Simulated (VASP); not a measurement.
```
CrNaO2
1.0
    1.47574     0.85202     5.16560
   -1.47574     0.85202     5.16560
    0.00000    -1.70404     5.16560
Na Cr O
1 1 2
Direct
  0.50000   0.50000   0.50000
  0.00000   0.00000   0.00000
  0.26769   0.26769   0.26769
  0.73231   0.73231   0.73231
```

Method: LDA (Ceperley-Alder, Perdew-Zunger), VASP's LDA PAW potentials (set 64) (plane waves; VASP). Numerical set-up: 520 eV cut-off, Gaussian smearing of 0.050 eV, potentials Na_pv Cr_pv O.

The run has a spin-polarised start. With one Cr per cell, the order is ferromagnetic. Other spin orders were not tried in this run.

Problem. Give the spin-up energies of bands 9 to 19 at the high-symmetry points, in eV from the valence-band maximum.

Solution. 
```csv
band,Γ,T,H2,L,S0,F
9,-7.41,-6.58,-6.65,-7.42,-6.67,-7.70
10,-5.92,-5.89,-6.53,-6.03,-6.45,-6.10
11,-5.92,-5.89,-5.99,-5.42,-6.06,-5.43
12,-3.18,-4.55,-4.86,-5.25,-4.81,-4.95
13,-2.88,-2.95,-4.67,-4.17,-4.68,-4.07
14,-2.88,-2.95,-4.33,-4.07,-4.39,-3.83
15,-1.26,-1.25,-1.05,-1.21,-1.05,-1.43
16,-1.26,-1.25,-0.20,-0.43,-0.19,-0.43
17,-0.18,-0.08,-0.18,-0.19,-0.17,-0.20
18,2.48,2.54,2.07,2.13,2.06,2.28
19,2.48,2.54,2.11,2.47,2.11,2.49
```

Problem. Give the spin-down energies of bands 9 to 19 at the high-symmetry points, in eV from the valence-band maximum.

Solution. 
```tsv
band	Γ	T	H2	L	S0	F
9	-6.96	-6.04	-6.21	-6.94	-6.23	-7.24
10	-5.31	-5.27	-6.11	-5.79	-6.00	-5.86
11	-5.31	-5.27	-5.66	-4.87	-5.75	-4.87
12	-3.05	-4.45	-4.54	-4.75	-4.49	-4.42
13	-2.77	-2.84	-4.28	-4.01	-4.29	-3.90
14	-2.77	-2.84	-4.06	-3.90	-4.12	-3.67
15	1.25	1.26	1.44	0.95	1.45	0.66
16	1.25	1.26	2.14	2.29	2.18	2.29
17	2.15	2.12	2.23	2.32	2.19	2.34
18	3.29	3.95	3.66	3.74	3.66	3.86
19	3.90	3.95	3.71	3.98	3.70	4.00
```

The gap is indirect, 0.66 eV, from the valence maximum at T-H2 at 0.36 to the conduction minimum at F.

The structure comes from a computed database's NaCrO2 entry (R-3m); how it stands against other phases isn't given here. It was relaxed first.
